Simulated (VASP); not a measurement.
Level of theory: PBEsol GGA, VASP's PBE PAW potentials (set 64) (plane waves; VASP 6.6.1).

A VASP calculation is set up with these files.

### POSCAR
```
InSb
1
    0.0000000000     3.2592916502     3.2592916502
    3.2592916502     0.0000000000     3.2592916502
    3.2592916502     3.2592916502     0.0000000000
Sb In
1 1
Direct
  0.2500000000   0.2500000000   0.2500000000
  0.0000000000   0.0000000000   0.0000000000
```

KPOINTS:
```
K-points
0
G
  9 9 9
0 0 0
```

INCAR:
```
# general
SYSTEM  = InSb
PREC    = Accurate
ENCUT   = 400
LREAL   = .FALSE.
LASPH   = .TRUE.

# electronic loop
EDIFF   = 1E-6
NELM    = 100
ALGO    = Normal
LMAXMIX = 4

# smearing
ISMEAR  = 1
SIGMA   = 0.1

# functional
GGA     = PS

# ions
IBRION  = 2
NSW     = 60
ISIF    = 3
EDIFFG  = -0.01

# output
LWAVE   = .FALSE.
LCHARG  = .FALSE.
```

POTCAR, in this order: Sb In_d (PBE.64 set). Program: vasp_std.

Output

File OSZICAR:
```
       N       E                     dE             d eps       ncg     rms          rms(c)
DAV:   1     0.102838478075E+03    0.10284E+03   -0.70194E+03   910   0.113E+03
DAV:   2    -0.762648895463E+00   -0.10360E+03   -0.10121E+03   965   0.280E+02
DAV:   3    -0.765810332104E+01   -0.68955E+01   -0.68291E+01  1180   0.803E+01
DAV:   4    -0.783031666331E+01   -0.17221E+00   -0.17217E+00  1059   0.157E+01
DAV:   5    -0.783964682617E+01   -0.93302E-02   -0.93300E-02  1334   0.292E+00    0.395E+00
DAV:   6    -0.772093357319E+01    0.11871E+00   -0.20489E-01  1246   0.833E+00    0.225E+00
DAV:   7    -0.769852574670E+01    0.22408E-01   -0.74502E-02  1223   0.324E+00    0.618E-01
DAV:   8    -0.769773974846E+01    0.78600E-03   -0.77988E-03  1200   0.122E+00    0.262E-01
DAV:   9    -0.769811224458E+01   -0.37250E-03   -0.72264E-04  1010   0.278E-01    0.718E-02
DAV:  10    -0.769812064585E+01   -0.84013E-05   -0.36907E-05  1226   0.484E-02    0.360E-02
DAV:  11    -0.769814269226E+01   -0.22046E-04   -0.37195E-05   985   0.540E-02    0.218E-02
DAV:  12    -0.769814315470E+01   -0.46243E-06   -0.95771E-07   768   0.835E-03
   1 F= -.76981432E+01 E0= -.76981788E+01  d E =-.769814E+01
```

OUTCAR:
```
------------------------ aborting loop because EDIFF is reached ----------------------------------------
  FORCE on cell =-STRESS in cart. coord.  units (eV):
  Direction    XX          YY          ZZ          XY          YZ          ZX
  --------------------------------------------------------------------------------------
  Total        0.0066317      0.0066317      0.0066317      0.0000000     -0.0000000      0.0000000
  in kB        0.1534380      0.1534380      0.1534380      0.0000000     -0.0000000      0.0000000
  external PRESSURE =       0.1534380 kB  Pullay stress =       0.0000000 kB
  volume of cell :       69.25
      direct lattice vectors                 reciprocal lattice vectors
     0.000000000  3.259291650  3.259291650    -0.153407566  0.153407566  0.153407566
     3.259291650  0.000000000  3.259291650     0.153407566 -0.153407566  0.153407566
     3.259291650  3.259291650  0.000000000     0.153407566  0.153407566 -0.153407566
  FREE ENERGIE OF THE ION-ELECTRON SYSTEM (eV)
  ---------------------------------------------------
  free  energy   TOTEN  =        -7.6981431547 eV

  energy  without entropy=       -7.6982500346  energy(sigma->0) =       -7.69817878

 reached required accuracy - stopping structural energy minimisation
```
(Selected blocks of OUTCAR.)

File OUTCAR:
```
 val. band max:        4.7716599223   @ k =   0.0000   0.0000   0.0000

 cond. band min:       5.2302892460   @ k =   0.4444   0.0000   0.0000


 Fermi energy:         4.7760103220

 k-point     1 :       0.0000    0.0000    0.0000
  band No.  band energies     occupation
      1      -9.7308      2.00000
      2      -9.7308      2.00000
      3      -9.7308      2.00000
      4      -9.6493      2.00000
      5      -9.6493      2.00000
      6      -5.8626      2.00000
      7       4.4071      2.00000
      8       4.7717      1.07356
      9       4.7717      1.07356
     10       4.7717      1.07356
     11       7.7046      0.00000
     12       7.7046      0.00000
     13       7.7046      0.00000

 k-point     2 :       0.1111    0.0000    0.0000
  band No.  band energies     occupation
      1      -9.7363      2.00000
      2      -9.7283      2.00000
      3      -9.7283      2.00000
      4      -9.6495      2.00000
      5      -9.6495      2.00000
      6      -5.7528      2.00000
      7       3.0641      2.00000
      8       4.6061      2.03715
      9       4.6061      2.03715
     10       5.5607     -0.00000
     11       7.9348      0.00000
     12       7.9348      0.00000
     13       7.9502      0.00000

 k-point     3 :       0.2222    0.0000    0.0000
  band No.  band energies     occupation
      1      -9.7499      2.00000
      2      -9.7225      2.00000
      3      -9.7225      2.00000
      4      -9.6495      2.00000
      5      -9.6495      2.00000
      6      -5.4400      2.00000
      7       1.5143      2.00000
      8       4.2706      2.00000
      9       4.2706      2.00000
     10       5.5957     -0.00000
     11       8.3505      0.00000
     12       8.3505      0.00000
     13       9.0262      0.00000

 k-point     4 :       0.3333    0.0000    0.0000
  band No.  band energies     occupation
      1      -9.7652      2.00000
      2      -9.7166      2.00000
      3      -9.7166      2.00000
...
```

Unless said otherwise, spin-orbit coupling is left out, though it shifts the bands of the heavy elements here. The printed band edges don't enclose a gap: the threefold level at Γ is only partly filled, so InSb comes out gapless at this level, though it is a semiconductor in reality.

The structure comes from a measured InSb entry (F-43m) of the Crystallography Open Database, whose conditions weren't checked. It was relaxed first. The start is the result of an earlier pass.
